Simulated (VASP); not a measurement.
Cost and result of VASP (PAW) for the lattice constant a of TiB2 (AlB2 type). Static lattice. SCAN's energies and stresses put the minimum at slightly different volumes, so its a is given to two decimals only. The cost counts the five points of the equation of state, each on the mesh and cut-off of its row, so the ratios hold those differences too. With PBEsol it took about 80 core-seconds. Costs are core time on shared hosts, one run each; read them as rough ratios.

```
level     k-mesh  cut-off (eV)  lattice constant a (Å)      cost over PBEsol
------  --------  ------------  ----------------------  --------------------
LDA     12×12×10           520                   2.996  within a factor of 2
PBEsol  12×12×10           520                   3.019             reference
r2SCAN  12×12×10           520                   3.028         about 6 times
SCAN     12×12×9           520              (withheld)            (withheld)
```

Question: Fill in the missing entries.

Answer: 
- SCAN, lattice constant a (Å): about 3.02 (too close to PBEsol's to rank the two)
- SCAN, cost over PBEsol: about 7 times

Left out are levels that failed, ran on another kind of processor or have no fit band path; at most nine are shown.

The compound is TiB2 in the AlB2 type structure.
